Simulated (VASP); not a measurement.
Consider the following.

```
LaLi3Sb2
1.0
    4.72095     0.00000     0.00000
   -2.36047     4.08846     0.00000
    0.00000     0.00000     7.60762
Li La Sb
3 1 2
Direct
  0.00000   0.00000   0.50000
  0.66667   0.33333   0.35706
  0.33333   0.66667   0.64294
  0.00000   0.00000   0.00000
  0.33333   0.66667   0.25864
  0.66667   0.33333   0.74136
```

Method: LDA (Ceperley-Alder, Perdew-Zunger), VASP's LDA PAW potentials (set 64) (plane waves; VASP 6.6.1). Run with 400 eV cut-off, 4×4×3 Γ-centred mesh, Fermi-Dirac smearing of 0.050 eV, potentials Li_sv La Sb.

At this cut-off the stress carries a Pulay error, which pulls relaxed volumes low. Energy and stress use the plane-wave basis of the starting cell.

Task: The ions, cell shape and volume are relaxed. Give the cell that the relaxation ends in.

Result: 
```
LaLi3Sb2
1.0
    4.52419     0.00000     0.00000
   -2.26209     3.91806     0.00000
    0.00000     0.00000     7.23710
Li La Sb
3 1 2
Direct
  0.00000   0.00000   0.50000
  0.66667   0.33333   0.35596
  0.33333   0.66667   0.64404
  0.00000   0.00000   0.00000
  0.33333   0.66667   0.25914
  0.66667   0.33333   0.74086
```
Space group P-3m1 (164), at a tolerance of 0.03 Å.

Task: How do energy and volume change from the first to the last step?

Result: The energy (σ→0) changes by -61.9 meV/atom and the volume by -12.6 %, in 10 ionic steps.

```tsv
step	E(σ→0) (eV)	max force (eV/Å)	pressure (GPa)	volume (Å³)
1	-26.6656	0.243	-5.76	146.84
2	-27.0345	0.085	-0.20	128.93
3	-27.0347	0.094	-0.03	128.52
4	-27.0362	0.059	-0.03	128.43
5	-27.0367	0.024	-0.03	128.33
6	-27.0367	0.024	-0.02	128.34
7	-27.0368	0.020	-0.01	128.26
8	-27.0368	0.014	0.04	128.10
9	-27.0369	0.011	-0.01	128.24
10	-27.0369	0.009	-0.04	128.29
```

The structure comes from a computed database's Li3LaSb2 entry (P-3m1); how it stands against other phases isn't given here. The starting cell is a scaled copy of that entry's, so the volume change isn't LDA's shift from the database's cell. Symmetry was kept, so distortions that lower it aren't found. The run is one of a series of settings (EDIFFG = -0.01, IBRION = 2, ISIF = 3, NSW = 50 against the base run), some of them coarse on purpose.
